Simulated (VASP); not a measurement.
OSZICAR of a VASP run on Ni:

### OSZICAR
```
       N       E                     dE             d eps       ncg     rms          rms(c)
DAV:   1    -0.928509878374E+02   -0.92851E+02   -0.22444E-03  7625   0.118E+00    0.559E-01
DAV:   2    -0.929185585017E+02   -0.67571E-01   -0.17170E-01  7511   0.102E+01    0.420E+00
DAV:   3    -0.928498201555E+02    0.68738E-01   -0.13885E-01  7076   0.906E+00    0.738E-01
DAV:   4    -0.928493752183E+02    0.44494E-03   -0.72630E-03  7362   0.168E+00    0.202E-01
DAV:   5    -0.928495575039E+02   -0.18229E-03   -0.10214E-03  7504   0.582E-01    0.143E-01
DAV:   6    -0.928495573683E+02    0.13557E-06   -0.31862E-04  6476   0.360E-01    0.277E-02
DAV:   7    -0.928495795584E+02   -0.22190E-04   -0.72424E-05  6148   0.961E-02    0.247E-02
DAV:   8    -0.928495839645E+02   -0.44061E-05   -0.88298E-06  6236   0.424E-02    0.189E-02
DAV:   9    -0.928495847462E+02   -0.78174E-06   -0.38032E-06  4958   0.258E-02
   1 F= -.92849585E+02 E0= -.92850264E+02  d E =0.203767E-02  mag=     5.7615
```

Question: Which electronic solver shows in the log?

Answer: It is blocked Davidson (ALGO = Normal, or the opening steps of other solvers). The INCAR had ALGO = Normal.

Question: How was spin treated?

Answer: Collinear spin (ISPIN = 2): the summary line carries one mag value, 5.76 μB in the cell.

Question: Can the final energy be trusted as converged?

Answer: The calculation finished and met its thresholds. It stopped with EDIFF = 1E-6, NELM = 100 (r2SCAN meta-GGA, plane waves, VASP's PBE PAW potentials (set 64)). This is a static run with the atoms held fixed, so electronic convergence doesn't show that the geometry is relaxed.

The cell is a thin slab with vacuum, built from Ni (fcc): (110) face.
